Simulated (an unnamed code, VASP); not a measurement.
# MgNi3C in two plane-wave programs

One calculation is typed for both programs; each brings its own data sets and cutoff. How far apart do they land?

Calculated with the unnamed code; plane waves, with VASP 6.6.1 beside it; single point at PBEsol, DFT+U.

**1. The structure**

Symmetry: Pm-3m, No. 221, cubic system. Conventional cell: a = 3.809 Å, b = 3.809 Å, c = 3.809 Å, α = 90.00°, β = 90.00°, γ = 90.00°. Ni has 2 C at 1.90 Å and 4 Mg at 2.69 Å and 8 Ni at 2.69 Å nearest. Nearest to Ni lie 2 C at 1.90 Å and 8 Ni at 2.69 Å and 4 Mg at 2.69 Å. Mg has 12 Ni at 2.69 Å nearest. Nearest to C lie 6 Ni at 1.90 Å. Farther neighbours are not listed.

**2. The unnamed code: single point, PBEsol, DFT+U**

The unnamed code runs on its default PAW (the set named soft_2) files.

A single point gives forces, pressure and levels at one fixed geometry, so differences don't come from the geometry; what else differs is listed under the comparison.

Contents of input.yaml:

```yaml
crystal:
  lattice:
    - [3.8089, 0.0, 0.0]
    - [0.0, 7.6178, 0.0]
    - [0.0, 0.0, 3.8089]
  atoms:
    - { symbol: Ni, position: [0.5, 0.25, 0.0], spin: 1.0 }
    - { symbol: Ni, position: [0.5, 0.75, 0.0], spin: -1.0 }
    - { symbol: Ni, position: [0.5, 0.0, 0.5], spin: 1.0 }
    - { symbol: Ni, position: [0.5, 0.5, 0.5], spin: 1.0 }
    - { symbol: Ni, position: [0.0, 0.25, 0.5], spin: -1.0 }
    - { symbol: Ni, position: [0.0, 0.75, 0.5], spin: 1.0 }
    - { symbol: Mg, position: [0.0, 0.0, 0.0] }
    - { symbol: Mg, position: [0.0, 0.5, 0.0] }
    - { symbol: C, position: [0.5, 0.25, 0.5] }
    - { symbol: C, position: [0.5, 0.75, 0.5] }
hamiltonian:
  xc: pbesol
  pseudopotentials: { kind: paw }
  hubbard: { sites: [{ species: Ni, l: d, u_eff: 2.0 }] }
magnetization:
  spin_polarized: true
kpoints:
  mp_grid: { grid: [5, 3, 5] }
scf:
  occupations: { method: gaussian, width: 0.05 }
  n_extra_bands: 11
output:
  forces: true
  stress: true
  eigenvalues: true
  write_density: true
  write_potential: true
  elf: true
  volumetric_format: npy
```

On the command line:

```
dft run input.yaml --threads 4 --pin off --max-ram 9216MiB --backend cpu --events-out ev --progress --plain --runs-dir out
```

Numbers of over 12 decimals in the logs are rounded to 6 here.

Log:

```text
Warning: the band count 79 (scf.n_extra_bands) hosts the net moment |M| = 2.0000 μB (N_el = 136) but caps the reachable moment at 2·n_bands − N_el = 22.0000 μB, below the 86 bands that the automatic rule leaves for it — a moment growing past the seed, or the majority channel's smearing tail, pins there with fewer empty majority states than that count leaves; raise or omit scf.n_extra_bands unless the cap is intended
Ni: projections on atomic orbitals take those of the free atom [Ne] 3s2 3p6 3d8 4s2, of charge +0.00 (hamiltonian.pseudopotentials.projection_atoms); the dataset's partial waves leave at most 1.6e-6 of an orbital's norm unspanned inside its sphere
Mg: projections on atomic orbitals take those of the free atom [He] 2s2 2p6 3s2, of charge +0.00 (hamiltonian.pseudopotentials.projection_atoms); the dataset's partial waves leave at most 2.0e-8 of an orbital's norm unspanned inside its sphere
C: projections on atomic orbitals take those of the free atom [He] 2s2 2p2, of charge +0.00 (hamiltonian.pseudopotentials.projection_atoms); the dataset's partial waves leave at most 3.7e-9 of an orbital's norm unspanned inside its sphere
scf.n_extra_bands = 11 over 68 filled bands (N_el = 136.0): the run solves 79 bands
Engine: dft, x86_64-unknown-linux-gnu
Pseudopotentials: kind: paw
Pseudopotential: Ni, paw, valence charge 18, recommended cutoff 420 eV (normal), Ni.paw
Pseudopotential: Mg, paw, valence charge 10, recommended cutoff 420 eV (normal), Mg.paw
Pseudopotential: C, paw, valence charge 4, recommended cutoff 420 eV (normal), C.paw
Functional definition: PBEsol
  exchange = pbesol_x
  correlation = pbesol_c
Crystal: 10 atoms, lattice volume = 110.517 Å³
Basis set: ecut = 420 eV, 2153 PW (Γ), exchange–correlation on 54×108×54 points (8 copies of the dense FFT grid, shifted against one another)
Bands: 79, of which v1, the nominal top of the filled ones, is band 68 counted from 1 (67 counted from 0)
Symmetry: 16 space group operations
Space group: P42/mmc (ITA 131), of the structure as read, at distance tolerance 4.8e-5 Å
Magnetic group: BNS 131.435 (UNI 1095), of the structure as read, at distance tolerance 4.8e-5 Å
k-points: 12 of 75
Non-local potential: Ni, projectors of the file, l = 0: 3, l = 1: 2, l = 2: 3, l = 3: 1
Non-local potential: Mg, projectors of the file, l = 0: 3, l = 1: 2, l = 2: 1
Non-local potential: C, projectors of the file, l = 0: 2, l = 1: 2, l = 2: 1
PAW form: soft (Blöchl's): semilocal exchange-correlation on the pseudo side does not see the compensation charge
PAW frozen core: Ni, regenerated for the run's functional, and the local potential with it (the file was generated under x = pbe(κ = 0.804, μ = 0.219515), c = pbe(β = 0.066725))
PAW frozen core: Mg, regenerated for the run's functional, and the local potential with it (the file was generated under x = pbe(κ = 0.804, μ = 0.219515), c = pbe(β = 0.066725))
PAW frozen core: C, regenerated for the run's functional, and the local potential with it (the file was generated under x = pbe(κ = 0.804, μ = 0.219515), c = pbe(β = 0.066725))
PAW one-centre angular grid: Ni, 590 points (default); XC on 64 Gauss nodes
PAW one-centre angular grid: Mg, 110 points (default); XC on 64 Gauss nodes
PAW one-centre angular grid: C, 110 points (default); XC on 64 Gauss nodes
Initial density: superposition of atomic densities (chi_scale 0.1, normalization cell, long waves kept (reshape's long-wave potential 0.01 eV rms))
Starting moments: Σ|m| = 6 μB on 6 of 10 sites
Initial wavefunctions: pseudopotential atomic-orbital guess
Functional: x = pbesol(κ = 0.804, μ = 0.123457), c = pbesol(β = 0.046)
SCF iter   1: F=—  HF=-39142.279314 eV  |F-HF|=—  |Δ(HF+E_count)|=         —  Δρ=7.22e-2 (↑6.23e-2 ↓7.22e-2)  dr2=4.33e0  dr2_m=2.88e0  M=0.936 μB ∫|m|=2.791 μB  β_m=0.30  ethr=3.10e-3  ⟨swp⟩=5.1  Hψ=5642  notcnv=0  defer=17
preconditioner: auto → Kerker (q_TF=auto, 2.824 Å⁻¹)  [metal: Δε(μ)=0.022 eV  Ē_g=7.269 eV  σ=0.050 eV  W_gap=0.24  n_scr=38 (ndim 8)  ℏωp=30.0 eV  f_vac=0.000  D(μ)=7.58/eV (n_scr^D=76)]
spin=Collinear: Kerker preconditioning applied to the charge; magnetization (m = ρ↑ − ρ↓) channel mixes plain (no charge-response kernel on spin).
SCF iter   2: F=—  HF=-39142.668833 eV  |F-HF|=—  |Δ(HF+E_count)|=   3.90e-1  Δρ=5.27e-2 (↑4.22e-2 ↓5.27e-2)  dr2=1.38e0  dr2_m=1.74e0  M=0.814 μB ∫|m|=2.583 μB  β_m=0.30  ethr=3.10e-3  ⟨swp⟩=2.0  Hψ=2364  notcnv=0  defer=92
SCF iter   3: F=—  HF=-39142.921879 eV  |F-HF|=—  |Δ(HF+E_count)|=   2.53e-1  Δρ=4.53e-2 (↑4.53e-2 ↓3.63e-2)  dr2=1.53e0  dr2_m=1.27e0  M=0.907 μB ∫|m|=2.312 μB  β_m=0.30  ethr=1.01e-3  ⟨swp⟩=2.0  Hψ=2272  notcnv=0  defer=92
SCF iter   4: F=—  HF=-39142.986123 eV  |F-HF|=—  |Δ(HF+E_count)|=   6.42e-2  Δρ=3.54e-2 (↑2.63e-2 ↓3.54e-2)  dr2=4.10e-1  dr2_m=8.98e-1  M=0.713 μB ∫|m|=2.032 μB  β_m=0.30  ethr=1.01e-3  ⟨swp⟩=2.0  Hψ=2346  notcnv=0  defer=92
SCF iter   5: F=—  HF=-39143.022541 eV  |F-HF|=—  |Δ(HF+E_count)|=   3.64e-2  Δρ=2.47e-2 (↑2.47e-2 ↓2.45e-2)  dr2=7.43e-2  dr2_m=5.90e-1  M=0.765 μB ∫|m|=1.876 μB  β_m=0.30  ethr=3.02e-4  ⟨swp⟩=2.0  Hψ=2493  notcnv=0  defer=92
SCF iter   6: F=—  HF=-39143.089289 eV  |F-HF|=—  |Δ(HF+E_count)|=   6.67e-2  Δρ=2.04e-2 (↑2.04e-2 ↓1.93e-2)  dr2=1.24e-2  dr2_m=3.95e-1  M=0.778 μB ∫|m|=1.743 μB  β_m=0.30  ethr=5.46e-5  ⟨swp⟩=2.1  Hψ=3182  notcnv=0  defer=92
SCF iter   7: F=—  HF=-39143.131574 eV  |F-HF|=—  |Δ(HF+E_count)|=   4.23e-2  Δρ=1.74e-2 (↑1.74e-2 ↓1.64e-2)  dr2=1.64e-2  dr2_m=2.84e-1  M=0.770 μB ∫|m|=1.607 μB  β_m=0.30  ethr=9.14e-6  ⟨swp⟩=2.0  Hψ=2843  notcnv=0  defer=92
SCF iter   8: F=—  HF=-39143.155052 eV  |F-HF|=—  |Δ(HF+E_count)|=   2.35e-2  Δρ=1.52e-2 (↑1.38e-2 ↓1.52e-2)  dr2=4.37e-3  dr2_m=2.12e-1  M=0.747 μB ∫|m|=1.477 μB  β_m=0.30  ethr=9.14e-6  ⟨swp⟩=1.9  Hψ=2436  notcnv=0  defer=92
SCF iter   9: F=—  HF=-39143.173492 eV  |F-HF|=—  |Δ(HF+E_count)|=   1.84e-2  Δρ=1.27e-2 (↑1.26e-2 ↓1.27e-2)  dr2=1.89e-3  dr2_m=1.61e-1  M=0.742 μB ∫|m|=1.365 μB  β_m=0.30  ethr=3.21e-6  ⟨swp⟩=2.0  Hψ=2572  notcnv=0  defer=92
Mixer restart at iter 9: flushing history
spin-set hold released at iteration 9 (site moments contracting): the magnetisation degrees of freedom join the quasi-Newton model from the next iteration; the mixer history was flushed
[...]
SCF iter  22: F=—  HF=-39143.240288 eV  |F-HF|=—  |Δ(HF+E_count)|=   3.55e-6  Δρ=3.11e-4 (↑1.98e-4 ↓3.11e-4)  dr2=1.60e-4  dr2_m=1.83e-5  M=0.799 μB ∫|m|=0.833 μB  β_m=0.78  ethr=2.73e-8  ⟨swp⟩=2.1  Hψ=3383  notcnv=0  defer=93
SCF iter  23: F=—  HF=-39143.240285 eV  |F-HF|=—  |Δ(HF+E_count)|=   3.36e-6  Δρ=2.10e-4 (↑1.50e-4 ↓2.10e-4)  dr2=6.78e-5  dr2_m=1.28e-5  M=0.798 μB ∫|m|=0.832 μB  β_m=0.87  ethr=2.73e-8  ⟨swp⟩=2.0  Hψ=2955  notcnv=0  defer=93
SCF iter  24: F=—  HF=-39143.240286 eV  |F-HF|=—  |Δ(HF+E_count)|=   1.14e-6  Δρ=9.81e-5 (↑6.64e-5 ↓9.81e-5)  dr2=9.28e-6  dr2_m=4.53e-6  M=0.793 μB ∫|m|=0.827 μB  β_m=0.94  ethr=2.73e-8  ⟨swp⟩=2.0  Hψ=2248  notcnv=0  defer=93
SCF iter  25: F=—  HF=-39143.240288 eV  |F-HF|=—  |Δ(HF+E_count)|=   2.33e-6  Δρ=1.10e-4 (↑6.84e-5 ↓1.10e-4)  dr2=2.25e-5  dr2_m=1.45e-6  M=0.790 μB ∫|m|=0.824 μB  β_m=0.72  ethr=6.83e-9  ⟨swp⟩=2.0  Hψ=2566  notcnv=0  defer=93
SCF iter  26: F=—  HF=-39143.240287 eV  |F-HF|=—  |Δ(HF+E_count)|=   7.48e-7  Δρ=3.69e-5 (↑1.31e-5 ↓3.69e-5)  dr2=1.08e-6  dr2_m=3.42e-7  M=0.789 μB ∫|m|=0.822 μB  β_m=0.65  ethr=6.83e-9  ⟨swp⟩=1.9  Hψ=2166  notcnv=0  defer=93
SCF iter  27: F=—  HF=-39143.240287 eV  |F-HF|=—  |Δ(HF+E_count)|=   3.72e-9  Δρ=1.26e-5 (↑9.46e-6 ↓1.26e-5)  dr2=3.03e-7  dr2_m=3.30e-8  M=0.788 μB ∫|m|=0.821 μB  β_m=0.80  ethr=7.93e-10  ⟨swp⟩=2.0  Hψ=2565  notcnv=0  defer=93
SCF iter  28: F=—  HF=-39143.240287 eV  |F-HF|=—  |Δ(HF+E_count)|=   6.40e-9  Δρ=8.99e-6 (↑4.37e-6 ↓8.99e-6)  dr2=1.34e-7  dr2_m=1.13e-8  M=0.787 μB ∫|m|=0.820 μB  β_m=0.90  ethr=2.22e-10  ⟨swp⟩=1.2  Hψ=1809  notcnv=0  defer=93
iter 29 did not close the SCF: its close was put off for a magnetic moment that had not settled (scf_convergence_deferred on its scf_iter line)
SCF iter  29: F=-39143.240287 eV  HF=-39143.240287 eV  |F-HF|=1.74e-8  |Δ(HF+E_count)|=   2.73e-9  Δρ=3.03e-6 (↑1.88e-6 ↓3.03e-6)  dr2=1.88e-8  dr2_m=7.74e-10  M=0.787 μB ∫|m|=0.820 μB  β_m=0.95  ethr=7.35e-11  ⟨swp⟩=12.8  Hψ=12399  notcnv=0
SCF iter  30: F=-39143.240287 eV  HF=-39143.240287 eV  |F-HF|=1.10e-8  |Δ(HF+E_count)|=  3.49e-10  Δρ=2.41e-6 (↑1.28e-6 ↓2.41e-6)  dr2=1.10e-8  dr2_m=4.05e-10  M=0.787 μB ∫|m|=0.820 μB  ethr=1.38e-11  ⟨swp⟩=5.1  Hψ=10278  notcnv=0
SCF 1 converged in 30 iterations: F = -39143.240287 eV  dr2 = 1.10e-8
  greatest PAW one-centre occupation: 1.001 electrons in one spin orbital (limit 2), on the Ni atom at site 4 (counted from 0), in its partial waves of l = 1
SCF converged after 30 iterations
Magnetization: 0.7872 μB (68.3936 up, 67.6064 down)
Absolute magnetization: 0.8203 μB (∫|ρ↑−ρ↓|, with the PAW one-centre terms)
Spin contamination: 0.0042 ħ² per cell (⟨S²⟩ above its minimum at these occupations)
Per-site moments (μB) at R_I (Å): [(0.132612, 0.785586), (0.132608, 0.785586), (0.068301, 0.785585625), (0.068301, 0.785586), (0.132608, 0.785586), (0.132612, 0.785586), (-0.00174846, 1.110986), (-0.00174846, 1.110986), (0.033988, 0.785586), (0.033988, 0.785585625)]
Free energy (F): -39143.240287 eV
Harris-Foulkes:  -39143.240287 eV  (|F-HF|=1.10e-8)
Internal energy: -39143.225854 eV  (E = F + TS)
E sigma→0 (E₀):  -39143.233071 eV
Entropy (-TS):   -0.014433 eV (-1.443 meV/atom)
Fermi energy:    14.131544 eV
--- Per-component energies (eV) ---
  E_band       = -2601.128349
  E_kinetic    = 2039.942973
  E_local      = -26501.591203  (includes V_loc(G=0)·N_el)
  E_nonlocal   = 4090.427904
  E_hartree    = 10955.272931
  E_xc         = -661.058138
  E_vxc        = -850.994063  (∫ρ·V_xc dr)
  E_hubbard    = 5.525955  (on-site DFT+U / exact-exchange correction)
  E_vhub       = -42.560464  (the Hubbard potential's part of the band-sum identity)
  E_paw        = -10343.904876  (= ΣΔE_a)
  E_vpaw       = -3246.903137  (= ΣTr[D̂ρ^β])
  E_aug_tail   = 0.003488  (compensation charges beyond the density's cutoff)
  E_ewald      = -18729.188546
  E_core_change = 1.343659  (= ΣΔE_core)
  E_smearing   = -0.014433  (= −TS)
  E_closure    = 0.000000  (closes the sum)
  Σ components = -39143.240287   (vs F -39143.240287, Δ=0.00e0)
--- Forces (eV/Å), atoms counted from 1 ---
  atom   1  Ni    -0.00000000     0.00000000    -0.00000000
  atom   2  Ni    -0.00000000     0.00000000     0.00000000
  atom   3  Ni    -0.00000000     0.00000000     0.00000000
  atom   4  Ni    -0.00000000     0.00000000     0.00000000
  atom   5  Ni     0.00000000     0.00000000     0.00000000
  atom   6  Ni     0.00000000     0.00000000    -0.00000000
  atom   7  Mg    -0.00000000    -0.00000000     0.00000000
  atom   8  Mg    -0.00000000     0.00000000     0.00000000
  atom   9  C      0.00000000     0.00000000     0.00000000
  atom  10  C      0.00000000     0.00000000     0.00000000
  max |Σ_I F_I| component: 5.62e-23 eV/Å
--- Stress (GPa, compression-positive) ---
       -5.484197       0.000000       0.000000
        0.000000      -5.435533       0.000000
        0.000000       0.000000      -5.484197
  P = ⅓ Tr σ = -5.4680 GPa (-54.680 kbar)
--- Band table (eV; the first three rows and the last of 24) ---
  k-point 0 ↑: bands = [... 64 lower, 13.1262, 13.1671, 13.1671, 13.3354, 14.2774, 14.2774, 17.5246, 17.6665, ... 7 higher]
  k-point 1 ↑: bands = [... 64 lower, 13.1673, 13.1997, 13.4814, 13.4964, 14.1152, 14.6976, 16.7399, 17.7543, ... 7 higher]
  k-point 2 ↑: bands = [... 64 lower, 13.1677, 13.1742, 13.9307, 14.0970, 14.1074, 14.5342, 15.3023, 17.7084, ... 7 higher]
  k-point 11 ↓: bands = [... 64 lower, 13.1117, 13.3472, 14.0839, 14.1353, 14.4839, 14.8768, 15.4712, 15.7540, ... 7 higher]
Occupation matrices written to <dir>
```

Wall time 8.4 s (4 threads of Intel Xeon Platinum 8559C (Emerald Rapids), shared host); peak memory 0.73 GiB.

The column dr2 measures how far the density is from self-consistency, as an energy; F and HF (Harris–Foulkes) agree once it is small.

The run ends at a pressure of -5.47 GPa.

(Continued in part 2 of 2.)

[Lines on the potential files, build, host, timing and source positions are cut from VASP's logs without a mark.]

[Logs are printed without paths, hosts, clocks, repeated set-up lines and the standing remarks that a program may print on its own settings, such as how far it seeks lower states.]

[Hosts, paths, dates, database ids (printed as entryN), source tags and the programs' standing remarks are cut or masked in the printed files.]
